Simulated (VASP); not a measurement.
Method: PBE GGA, VASP's PBE PAW potentials (set 64) (plane waves; VASP).

A VASP calculation is set up with these files.

### POSCAR
```
Te2Pt
4.02590
  1.0000000000   0.0000000000   0.0000000000
 -0.5000000000   0.8660254850   0.0000000000
  0.0000000000   0.0000000000   1.2968280385
Te Pt
2 1
Cartesian
 -0.0000005000   0.5773506120   0.3293943218
  0.5000005000   0.2886748730   0.9674337167
  0.0000000000   0.0000000000   0.0000000000
```

INCAR:
```
SYSTEM = Te2Pt
PREC = Accurate; ENCUT = 300; LREAL = .False.
LASPH = .True.
EDIFF = 1E-6; NELM = 100; ALGO = Normal
LMAXMIX = 6
ISMEAR = 0; SIGMA = 0.1
GGA = PE
ISIF = 2
LWAVE = .False.; LCHARG = .False.
```

KPOINTS:
```
Automatic mesh
0
Gamma
5 5 4
0 0 0
```

POTCAR, in this order: Te Pt (PBE.64 set). Program: vasp_std.

Problem. What will the output report for the number of irreducible k-points (NKPTS), largest plane-wave count, number of space-group operations, FFT grid (NGX, NGY, NGZ)?

Solution. 
| Item | Result |
|---|---|
| number of irreducible k-points (NKPTS) | 17 |
| largest plane-wave count | 879 |
| number of space-group operations | 12 |
| FFT grid (NGX, NGY, NGZ) | 24 × 24 × 30 |

The structure comes from a measured Te2Pt entry of the Crystallography Open Database, whose conditions weren't checked. The cell was not relaxed at this level.
